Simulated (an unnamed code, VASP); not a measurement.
## Al: VASP beside the unnamed code

Aim: how closely do two programs agree when they are given the same cell, functional and k mesh? Of the first pair: The structure shown is the start of the unnamed-code relaxation below; VASP solves that cell, so the two are compared at the walk's first step.

Program: the unnamed code. Level of theory: plane waves, with VASP 6.6.1 beside it; LDA. Results are calculated unless marked as measured.

## 1. Starting point

The cell holds 5 atoms: 5 Al. Its edges and angles: a = 2.767 Å, b = 2.767 Å, c = 42.460 Å, α = 90.0°, β = 90.0°, γ = 120.0°. Vacuum lies along c.

## 2. The unnamed code: relaxation, LDA

The unnamed code runs on its PAW soft_1 files.

The two programs are compared at the cell with which this relaxation starts, whose forces are those of its first step.

Input file input.yaml:

```yaml
crystal:
  lattice:
    - [2.7670496195, 2.7962e-06, 0.0]
    - [-1.3835272313, 2.396333866, 0.0]
    - [0.0, 0.0, 42.460003127]
  atoms:
    - { symbol: Al, position: [0.0, 0.0, 0.152156657] }
    - { symbol: Al, position: [0.3333333333, 0.6666666667, 0.2075397188] }
    - { symbol: Al, position: [0.6666666667, 0.3333333333, 0.262953113] }
    - { symbol: Al, position: [0.0, 0.0, 0.3183665072] }
    - { symbol: Al, position: [0.3333333333, 0.6666666667, 0.3737495689] }
  periodic: [true, true, false]
kpoints:
  mp_grid: { grid: [18, 18, 1] }
hamiltonian:
  xc: lda
  pseudopotentials: { kind: paw, paw: { folder: soft_1 }, xc_functional: pbe }
scf:
  occupations: { method: methfessel_paxton, width: 0.2 }
output:
  forces: true
  stress: true
  eigenvalues: true
  write_density: true
  write_potential: true
  elf: true
  volumetric_format: npy
relax:
  adjacent_minimum: "off"
  f_tol: 0.001
  max_steps: 60
  cell: { stress_2d_tol: 0.002 }
```

Command:

```
dft run input.yaml --threads 4 --pin off --max-ram 16384MiB --backend cpu --events-out ev --progress --plain --runs-dir out
```

Numbers of over 12 decimals in the logs are rounded to 6 here.

Output:

```text
Engine: dft, aarch64-unknown-linux-gnu
Pseudopotentials: kind: paw
Pseudopotential: Al, paw, valence charge 3, recommended cutoff 420 eV (normal), soft_1/Al.paw
Functional definition: SPW92
  exchange = slater_x
  correlation = pw_c
Crystal: 5 atoms, lattice volume = 281.543 Å³
Basis set: ecut = 420 eV, 5505 PW (Γ)
Bands: 13, of which v1, the nominal top of the filled ones, is band 8 counted from 1 (7 counted from 0)
Symmetry: 12 space group operations
Space group: P-3m1 (ITA 164), of the structure as read, at distance tolerance 6.6e-5 Å
k-points: 37 of 324
Non-local potential: Al, projectors of the file, l = 0: 2, l = 1: 2, l = 2: 1
PAW form: soft (Blöchl's): semilocal exchange-correlation on the pseudo side does not see the compensation charge
PAW frozen core: Al, regenerated for the run's functional, and the local potential with it (the file was generated under x = pbe(κ = 0.804, μ = 0.219515), c = pbe(β = 0.066725))
PAW one-centre angular grid: Al, 110 points (default); XC on 64 Gauss nodes
Initial density: superposition of atomic densities (neutral atoms: chi_scale 0, normalization atom)
Initial wavefunctions: pseudopotential atomic-orbital guess
Functional: x = slater, c = lda
SCF iter   1: F=—  HF=-2564.446120 eV  |F-HF|=—  |Δ(HF+E_count)|=         —  Δρ=1.49e-2  dr2=6.91e0  ethr=3.10e-3  ⟨swp⟩=12.3  Hψ=5512  notcnv=0
preconditioner: auto → LDOS  [metal: Δε(μ)=0.007 eV  Ē_g=7.338 eV  σ=0.200 eV  W_gap=0.03  n_scr=22 (ndim 8)  ℏωp=8.6 eV  f_vac=0.641  D(μ)=2.24/eV (n_scr^D=16)  β→1.0]
SCF iter   2: F=—  HF=-2563.674366 eV  |F-HF|=—  |Δ(HF+E_count)|=   7.72e-1  S|Δr|=    0.00e0  Δρ=7.79e-3  dr2=1.15e0  ethr=3.10e-3  ⟨swp⟩=4.2  Hψ=1414  notcnv=0  defer=23
SCF iter   3: F=—  HF=-2563.569144 eV  |F-HF|=—  |Δ(HF+E_count)|=   1.05e-1  S|Δr|=    0.00e0  Δρ=1.41e-3  dr2=4.96e-2  ethr=3.10e-3  ⟨swp⟩=3.6  Hψ=1110  notcnv=0  defer=24
SCF iter   4: F=—  HF=-2563.562861 eV  |F-HF|=—  |Δ(HF+E_count)|=   6.28e-3  S|Δr|=    0.00e0  Δρ=3.12e-4  dr2=6.62e-4  ethr=3.31e-4  ⟨swp⟩=2.0  Hψ=907  notcnv=0  defer=23
SCF iter   5: F=—  HF=-2563.563032 eV  |F-HF|=—  |Δ(HF+E_count)|=   1.71e-4  S|Δr|=    0.00e0  Δρ=8.91e-5  dr2=7.43e-5  ethr=4.41e-6  ⟨swp⟩=3.5  Hψ=1040  notcnv=0  defer=23
SCF iter   6: F=—  HF=-2563.563065 eV  |F-HF|=—  |Δ(HF+E_count)|=   3.35e-5  S|Δr|=    0.00e0  Δρ=1.18e-5  dr2=1.37e-6  ethr=4.96e-7  ⟨swp⟩=1.9  Hψ=630  notcnv=0  defer=23
iter 7 did not close the SCF: its close was put off until two iterations running show no level that it waits for move by more than its bar (scf_convergence_deferred on its scf_iter line)
SCF iter   7: F=-2563.563066 eV  HF=-2563.563066 eV  |F-HF|=6.20e-8  |Δ(HF+E_count)|=   9.63e-7  S|Δr|=    0.00e0  Δρ=2.53e-6  dr2=2.88e-8  ethr=6.67e-10  ⟨swp⟩=25.7  Hψ=7156  notcnv=0
iter 8 did not close the SCF: its close was put off until two iterations running show no level that it waits for move by more than its bar (scf_convergence_deferred on its scf_iter line)
SCF iter   8: F=-2563.563066 eV  HF=-2563.563066 eV  |F-HF|=2.46e-9  |Δ(HF+E_count)|=   7.41e-8  S|Δr|=    0.00e0  Δρ=3.77e-7  dr2=6.53e-10  ethr=1.92e-10  ⟨swp⟩=10.0  Hψ=3767  notcnv=0
SCF iter   9: F=-2563.563066 eV  HF=-2563.563066 eV  |F-HF|=1.32e-11  |Δ(HF+E_count)|=   2.79e-9  S|Δr|=    0.00e0  Δρ=4.64e-8  dr2=3.20e-11  ethr=4.35e-12  ⟨swp⟩=7.9  Hψ=2968  notcnv=0
SCF 1 converged in 9 iterations: F = -2563.563066 eV  dr2 = 3.20e-11
  greatest PAW one-centre occupation: 0.472 electrons in one spin orbital (limit 2), on the Al atom at site 4 (counted from 0), in its partial waves of l = 0
relax step   1: F+E_penalty+E_count = -2563.56306621 eV  Δ(F+E_penalty+E_count) = +0.000e0 eV  max|allowed force component| = 6.677e-2 eV/Å  Δτ_max = 0.0000 Å  P = -0.293 N/m  Ω = 281.543 Å³  fix = [c, alpha, beta]  reactions: c -0.000 N/m  (9 SCF iters, dr2 threshold 1.00e-7 eV, accepted)
[...]
relax step   7: F+E_penalty+E_count = -2563.56461700 eV  Δ(F+E_penalty+E_count) = -2.768e-7 eV  max|allowed force component| = 2.763e-6 eV/Å  Δτ_max = 0.0000 Å  P = -0.000 N/m  Ω = 280.546 Å³  energy of the carried Pulay correction = +2.579e-7 eV  fix = [c, alpha, beta]  reactions: c -0.000 N/m  (4 SCF iters, dr2 threshold 7.53e-12 eV, accepted)
[...]
relax step   8: F+E_penalty+E_count = -2563.56461696 eV  Δ(F+E_penalty+E_count) = +4.324e-8 eV  max|allowed force component| = 2.761e-6 eV/Å  Δτ_max = 0.0000 Å  P = -0.000 N/m  Ω = 280.546 Å³  fix = [c, alpha, beta]  reactions: c -0.000 N/m  stress off target by 5.46e-5 N/m on what of the cell is left free  SCF on the basis re-selected at this cell (its energy is not comparable with the rows above)  (10 SCF iters)
basis re-selected at this cell: Δ(F+E_penalty+E_count) = +4.324e-8 eV, ΔP = +0.000 N/m vs the last step (what re-selecting the basis moved, of the pressure what is left beyond the Pulay correction that the steps carried, after the strain that the cell walked since its last selection, with what the two solves' SCF thresholds leave and, on support functions, any second-order correction that the steps lacked; it is no m [...]
WARN: The output density's exchange-correlation potential varies sharply where the density is thin. Do not read a vacuum level from v_tot or v_xc, or from such a field of the output density. On a cell that repeats whose density bears no net charge and no dipole along the vacuum's axis use v_es (v_loc + v_h of the components); under efield.dipole_correction with no amplitude use v_es + v_field, which holds any externa [...]
SCF converged after 10 iterations
Stability not checked: this state was not tested for a lower state beside it, because cold or Methfessel-Paxton smearing, or corrected tetrahedra, fill the levels in a way that the test cannot read (fill_not_monotonic; see scf.lower_state_search)
Free energy (F): -2563.564617 eV
Harris-Foulkes:  -2563.564617 eV  (|F-HF|=1.36e-11)
Internal energy: -2563.564551 eV  (E = F + TS)
E sigma→0 (E₀):  -2563.564601 eV
Entropy (-TS):   -0.000066 eV (-0.013 meV/atom)
Fermi energy:    -4.234231 eV
--- Per-component energies (eV) ---
  E_band       = -128.504432
  E_kinetic    = 113.567834
  E_local      = -20582.005780  (includes V_loc(G=0)·N_el)
  E_nonlocal   = 54.229837
  E_hartree    = 10226.083952
  E_xc         = -186.735014
  E_vxc        = -147.040468  (∫ρ·V_xc dr)
  E_paw        = -2226.346307  (= ΣΔE_a)
  E_vpaw       = -19.423741  (= ΣTr[D̂ρ^β])
  E_aug_tail   = -0.000021  (compensation charges beyond the density's cutoff)
  E_ewald      = 10037.362364
  E_core_change = 0.278583  (= ΣΔE_core)
  E_smearing   = -0.000066  (= −TS)
  E_closure    = 0.000000  (closes the sum)
  Σ components = -2563.564617   (vs F -2563.564617, Δ=0.00e0)
--- Forces (eV/Å), atoms counted from 1 ---
  atom   1  Al     0.00000000     0.00000000     0.00000276
  atom   2  Al    -0.00000000     0.00000000     0.00000021
  atom   3  Al    -0.00000000    -0.00000000     0.00000000
  atom   4  Al     0.00000000    -0.00000000    -0.00000021
  atom   5  Al    -0.00000000    -0.00000000    -0.00000276
  max |Σ_I F_I| component: 4.63e-18 eV/Å
--- 2D stress c σ (N/m, compression-positive) ---
       -0.000055       0.000000       0.000000
        0.000000      -0.000055       0.000000
        0.000000       0.000000      -0.000000
  P = ½ c Tr σ = -0.0001 N/m
--- Band table (eV; the first three rows and the last of 37) ---
  k-point 0: bands = [... 4 lower, -10.3589, -8.1963, -5.8587, -3.5039, -1.5020 (-1.5021°), -0.3687 (-0.3793°), 0.2199, 0.6844, ... 1 higher]
  k-point 1: bands = [... 4 lower, -10.2808, -8.1219, -5.7844, -3.4304, -1.4275 (-1.4276°), -0.2909 (-0.3013°), 0.2983, 0.7631, ... 1 higher]
  k-point 2: bands = [... 4 lower, -10.0470, -7.8989, -5.5622, -3.2116, -1.2066 (-1.2067°), -0.0590 (-0.0688°), 0.5319, 0.9973, ... 1 higher]
  k-point 36: bands = [... 4 lower, -6.4514, -6.4514, -5.7080, -5.7080, -5.2182, -4.5398, -3.3198, -3.3198, ... 1 higher]
  ° read free of the cell's end (the report's vacuum.weakly_bound_levels)
--- Relaxed structure (6 steps of the walk, 6 accepted, 2 SCFs on fresh bases) ---
  F+E_penalty+E_count = -2563.56461696 eV   max|allowed force component| = 2.761e-6 eV/Å   (the final SCF, on the basis selected at the relaxed cell)
  cell:  # Å, volume = 280.5457 Å³
    - [2.762145, 2.791226471251956e-6, 0]
    - [-1.381075, 2.392087, 0]
    - [0, 0, 42.460003127]
  atoms:
    - { symbol: Al, position: [-1.850371706469965e-18, -4.699944137567981e-17, 0.151632] }
    - { symbol: Al, position: [0.333333, 0.666667, 0.207556] }
    - { symbol: Al, position: [0.666667, 0.333333, 0.262953] }
    - { symbol: Al, position: [-1.8503717064699743e-18, -4.699944137567981e-17, 0.318351] }
    - { symbol: Al, position: [0.333333, 0.666667, 0.374274] }
```

The job ended after 27 s (4 threads of Arm Neoverse V1, shared host; peak memory 0.58 GiB).

In the SCF lines HF is the Harris–Foulkes energy and dr2 the Hartree energy of the density residual, in eV; the loop may stop once dr2 is under the threshold and the program's other checks hold. Hψ counts applications of the Hamiltonian.

## 3. VASP: single point, LDA, start cell, pair 1

The same cell, functional (in two slightly different forms), mesh and smearing now go to VASP, with its own data sets.

Lines of VASP's logs that name or quote its potential files are left out.

Input file INCAR:

```
SYSTEM = Al
PREC = Accurate
ENCUT = 400
EDIFF = 1E-06
NELM = 120
ISMEAR = 1
SIGMA = 0.2
LREAL = .FALSE.
ALGO = Normal
GGA = CA
NBANDS = 13
LORBIT = 11
LWAVE = .FALSE.
LCHARG = .FALSE.
ISIF = 2
LDIPOL = .TRUE.
IDIPOL = 3
DIPOL = 0.5 0.5 0.263
LVHAR = .TRUE.
LASPH = .TRUE.
GGA_COMPAT = .FALSE.
NELMDL = -8
KPAR = 2
```

Input file POSCAR:

```
Al
1.0
    2.7670500000      0.0000030000      0.0000000000
   -1.3835270000      2.3963340000      0.0000000000
    0.0000000000      0.0000000000     42.4600030000
Al
5
Direct
    0.0000000000      0.0000000000      0.1521566543
    0.3333330924      0.6666666667      0.2075397168
    0.6666665462      0.3333333333      0.2629531138
    0.0000000000      0.0000000000      0.3183665107
    0.3333330924      0.6666666667      0.3737495732
```

Input file KPOINTS:

```
Automatic mesh
0
Gamma
18 18 1
0 0 0
```

The projector-augmented-wave data sets are Al (LDA family, release 64).

Command:

```
mpirun -np 2 vasp_std
```

Output:

```text
[banner, memory and clock lines left out]
running    2 mpi-ranks, on    1 nodes
 distrk:  each k-point on    1 cores,    2 groups
 distr:  one band on    1 cores,    1 groups

 POSCAR found type information on POSCAR Al
 POSCAR found :  1 types and       5 ions
 LDA part: xc-table for (Slater(with rela. corr.)+CA(PZ))
 , standard interpolation
 POSCAR, INCAR and KPOINTS ok, starting setup
 FFT: planning ... GRIDC
 FFT: planning ... GRID_SOFT
 FFT: planning ... GRID
 WAVECAR not read
 entering main loop
       N       E                     dE             d eps       ncg     rms          rms(c)
DAV:   1     0.478582184351E+02    0.47858E+02   -0.40780E+03   994   0.624E+02
DAV:   2    -0.184272300109E+02   -0.66285E+02   -0.59722E+02  1400   0.124E+02
DAV:   3    -0.208298475483E+02   -0.24026E+01   -0.23467E+01  1287   0.248E+01
DAV:   4    -0.209092426973E+02   -0.79395E-01   -0.79270E-01  1427   0.591E+00
DAV:   5    -0.209129398933E+02   -0.36972E-02   -0.36969E-02  1582   0.114E+00
DAV:   6    -0.209130727005E+02   -0.13281E-03   -0.13280E-03  1607   0.192E-01
DAV:   7    -0.209130774428E+02   -0.47424E-05   -0.47424E-05  1543   0.290E-02
DAV:   8    -0.209130777362E+02   -0.29342E-06   -0.29350E-06  1231   0.611E-03    0.355E+00
DAV:   9    -0.204719210404E+02    0.44116E+00   -0.32867E+00  1094   0.920E+00    0.233E+00
DAV:  10    -0.202517457677E+02    0.22018E+00   -0.14295E+00  1067   0.789E+00    0.142E+00
DAV:  11    -0.201369378557E+02    0.11481E+00   -0.38471E-01  1176   0.321E+00    0.357E-01
DAV:  12    -0.201356589530E+02    0.12789E-02   -0.28411E-02  1248   0.102E+00    0.279E-01
DAV:  13    -0.201345473882E+02    0.11116E-02   -0.20662E-03  1416   0.271E-01    0.218E-01
DAV:  14    -0.201320432689E+02    0.25041E-02   -0.16020E-03  1163   0.179E-01    0.581E-02
[...]
DAV:  19    -0.201328811031E+02   -0.16406E-03   -0.14507E-05  1083   0.143E-02    0.856E-03
DAV:  20    -0.201329964143E+02   -0.11531E-03   -0.84124E-06   978   0.922E-03    0.368E-03
DAV:  21    -0.201330611104E+02   -0.64696E-04   -0.56735E-06   961   0.660E-03    0.167E-03
DAV:  22    -0.201330946778E+02   -0.33567E-04   -0.19549E-06   942   0.401E-03    0.179E-03
DAV:  23    -0.201331050143E+02   -0.10337E-04   -0.37724E-07   904   0.186E-03    0.520E-04
DAV:  24    -0.201331096484E+02   -0.46341E-05   -0.14137E-07   813   0.125E-03    0.568E-04
DAV:  25    -0.201331114815E+02   -0.18331E-05   -0.64199E-08   782   0.869E-04    0.290E-04
DAV:  26    -0.201331118193E+02   -0.33777E-06   -0.41465E-09   666   0.349E-04
   1 F= -.20133112E+02 E0= -.20132307E+02  d E =-.241382E-02
```

(Continued in part 2 of 2.)

[Lines on the potential files, build, host, timing and source positions are cut from VASP's logs without a mark.]

[Logs are printed without paths, hosts, clocks, repeated set-up lines and the standing remarks that a program may print on its own settings, such as how far it seeks lower states.]

[Hosts, paths, dates, database ids (printed as entryN), source tags and the programs' standing remarks are cut or masked in the printed files.]

[VASP runs that did not converge can be left out without a line of their own.]
